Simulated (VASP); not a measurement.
VASP ran on this input.

**POSCAR**
```
Be2C
1
    0.0000000000     2.2134000000     2.2134000000
    2.2134000000     0.0000000000     2.2134000000
    2.2134000000     2.2134000000     0.0000000000
Be C
2 1
Direct
  0.2500000000   0.2500000000   0.2500000000
  0.7500000000   0.7500000000   0.7500000000
  0.0000000000   0.0000000000   0.0000000000
```

**KPOINTS**
```
Automatic mesh
0
Gamma
7 7 7
0 0 0
```

INCAR:
```
SYSTEM = Be2C
PREC = Accurate
ENCUT = 520
EDIFF = 1E-6
NELM = 60
ALGO = Normal
LREAL = .FALSE.
LASPH = .TRUE.
ISMEAR = 0
SIGMA = 0.05
GGA = PE
LWAVE = .FALSE.
LCHARG = .FALSE.
ISIF = 2
IMIX = 1
AMIX = 1.5
BMIX = 0.0001
```

POTCAR, in this order: Be C (PBE.64 set). Program: vasp_std.

What VASP printed:

standard output:
```
...
DAV:  21    -0.157638405477E+04    0.16956E+03   -0.12488E+04   640   0.619E+02    0.539E+02
DAV:  22    -0.175411472717E+04   -0.17773E+03   -0.16107E+04   480   0.908E+02    0.526E+02
DAV:  23    -0.157666809746E+04    0.17745E+03   -0.12472E+04   632   0.618E+02    0.471E+02
DAV:  24    -0.173677597235E+04   -0.16011E+03   -0.15879E+04   488   0.899E+02    0.442E+02
DAV:  25    -0.156867033868E+04    0.16811E+03   -0.12547E+04   640   0.626E+02    0.458E+02
DAV:  26    -0.173206510118E+04   -0.16339E+03   -0.15816E+04   496   0.896E+02    0.468E+02
DAV:  27    -0.155708261591E+04    0.17498E+03   -0.12001E+04   640   0.612E+02    0.408E+02
DAV:  28    -0.170932498862E+04   -0.15224E+03   -0.15582E+04   480   0.882E+02    0.372E+02
DAV:  29    -0.154852998711E+04    0.16080E+03   -0.12163E+04   640   0.615E+02    0.347E+02
DAV:  30    -0.170770170219E+04   -0.15917E+03   -0.15591E+04   488   0.886E+02    0.337E+02
DAV:  31    -0.154764919524E+04    0.16005E+03   -0.12157E+04   640   0.614E+02    0.343E+02
DAV:  32    -0.170394982250E+04   -0.15630E+03   -0.15554E+04   480   0.883E+02    0.346E+02
DAV:  33    -0.154805278322E+04    0.15590E+03   -0.12314E+04   640   0.611E+02    0.329E+02
DAV:  34    -0.171386836322E+04   -0.16582E+03   -0.15661E+04   488   0.887E+02    0.322E+02
DAV:  35    -0.154542684238E+04    0.16844E+03   -0.11973E+04   640   0.611E+02    0.325E+02
DAV:  36    -0.169349113999E+04   -0.14806E+03   -0.15435E+04   480   0.883E+02    0.327E+02
DAV:  37    -0.154627562308E+04    0.14722E+03   -0.12427E+04   640   0.631E+02    0.346E+02
DAV:  38    -0.169833473292E+04   -0.15206E+03   -0.15501E+04   480   0.880E+02    0.356E+02
DAV:  39    -0.155194379915E+04    0.14639E+03   -0.12523E+04   640   0.638E+02    0.347E+02
DAV:  40    -0.170401951206E+04   -0.15208E+03   -0.15557E+04   480   0.883E+02    0.344E+02
DAV:  41    -0.155911449986E+04    0.14491E+03   -0.12539E+04   640   0.635E+02    0.347E+02
DAV:  42    -0.170724076172E+04   -0.14813E+03   -0.15576E+04   480   0.882E+02    0.345E+02
DAV:  43    -0.155461889716E+04    0.15262E+03   -0.12424E+04   640   0.634E+02    0.314E+02
DAV:  44    -0.169310255573E+04   -0.13848E+03   -0.15397E+04   480   0.872E+02    0.302E+02
DAV:  45    -0.154638418747E+04    0.14672E+03   -0.12351E+04   640   0.626E+02    0.349E+02
DAV:  46    -0.169546055077E+04   -0.14908E+03   -0.15461E+04   480   0.880E+02    0.376E+02
DAV:  47    -0.155343748675E+04    0.14202E+03   -0.12571E+04   640   0.639E+02    0.387E+02
DAV:  48    -0.170233164813E+04   -0.14889E+03   -0.15522E+04   480   0.878E+02    0.390E+02
DAV:  49    -0.155213412183E+04    0.15020E+03   -0.12350E+04   640   0.631E+02    0.361E+02
DAV:  50    -0.169932097969E+04   -0.14719E+03   -0.15491E+04   480   0.882E+02    0.346E+02
DAV:  51    -0.155547628175E+04    0.14384E+03   -0.12391E+04   640   0.640E+02    0.323E+02
DAV:  52    -0.169323181585E+04   -0.13776E+03   -0.15395E+04   488   0.871E+02    0.313E+02
DAV:  53    -0.154405480227E+04    0.14918E+03   -0.12219E+04   640   0.621E+02    0.303E+02
DAV:  54    -0.169418958750E+04   -0.15013E+03   -0.15441E+04   480   0.876E+02    0.298E+02
DAV:  55    -0.154556898318E+04    0.14862E+03   -0.12377E+04   640   0.625E+02    0.323E+02
DAV:  56    -0.169102924465E+04   -0.14546E+03   -0.15401E+04   480   0.879E+02    0.336E+02
DAV:  57    -0.154301062547E+04    0.14802E+03   -0.12346E+04   640   0.625E+02    0.336E+02
DAV:  58    -0.169290873944E+04   -0.14990E+03   -0.15424E+04   480   0.874E+02    0.335E+02
DAV:  59    -0.154316303950E+04    0.14975E+03   -0.12378E+04   640   0.625E+02    0.334E+02
DAV:  60    -0.169317194449E+04   -0.15001E+03   -0.15428E+04   480   0.878E+02

 -----------------------------------------------------------------------------
|                                                                             |
|           W    W    AA    RRRRR   N    N  II  N    N   GGGG   !!!           |
|           W    W   A  A   R    R  NN   N  II  NN   N  G    G  !!!           |
|           W    W  A    A  R    R  N N  N  II  N N  N  G       !!!           |
|           W WW W  AAAAAA  RRRRR   N  N N  II  N  N N  G  GGG   !            |
|           WW  WW  A    A  R   R   N   NN  II  N   NN  G    G                |
|           W    W  A    A  R    R  N    N  II  N    N   GGGG   !!!           |
|                                                                             |
|     The electronic self-consistency was not achieved in the given           |
|     number of steps (NELM). The forces and other quantities evaluated       |
|     might not be reliable so examine the results carefully. If you find     |
|     spurious results, we suggest increasing NELM, if you were close to      |
|     convergence or switching to a different ALGO or adjusting the           |
|     density mixing parameters otherwise.                                    |
|                                                                             |
 -----------------------------------------------------------------------------

   1 F= -.16931719E+04 E0= -.16931716E+04  d E =-.708218E-03
```

File OUTCAR:
```
------------------------ aborting loop EDIFF was not reached (unconverged)  ----------------------------
  FORCE on cell =-STRESS in cart. coord.  units (eV):
  Direction    XX          YY          ZZ          XY          YZ          ZX
  --------------------------------------------------------------------------------------
  Total       49.7798697     49.7798697     49.7798697     -0.0000000      0.0000000     -0.0000000
  in kB     3677.5164647   3677.5164647   3677.5164647     -0.0000000      0.0000000     -0.0000000
  external PRESSURE =    3677.5164647 kB  Pullay stress =       0.0000000 kB
  volume of cell :       21.69
      direct lattice vectors                 reciprocal lattice vectors
     0.000000000  2.213400000  2.213400000    -0.225896810  0.225896810  0.225896810
     2.213400000  0.000000000  2.213400000     0.225896810 -0.225896810  0.225896810
     2.213400000  2.213400000  0.000000000     0.225896810  0.225896810 -0.225896810
  FREE ENERGIE OF THE ION-ELECTRON SYSTEM (eV)
  ---------------------------------------------------
  free  energy   TOTEN  =     -1693.1719444934 eV

  energy  without entropy=    -1693.1712362758  energy(sigma->0) =    -1693.17159038
```
(Selected blocks of OUTCAR.)

Question: Read the log: what went wrong, and how is it fixed?

Answer: The cause: simple mixing (IMIX = 1) with AMIX above 1 overshoots. The run did not converge; its last values are not results. Against the sound run, the energy per atom (σ→0) decreases by 558.590 eV/atom; the pressure goes up by 379.51 GPa; the band gap decreases by 1.36 eV. To mend it, remove IMIX, remove AMIX, remove BMIX.

The mended run (PBE GGA, plane waves, VASP's PBE PAW potentials (set 64)) converges, and its OSZICAR ends with
```
   1 F= -.17401342E+02 E0= -.17401342E+02  d E =-.840121E-15
```

The compound is Be2C in the antifluorite structure. The cell was not relaxed at this level.
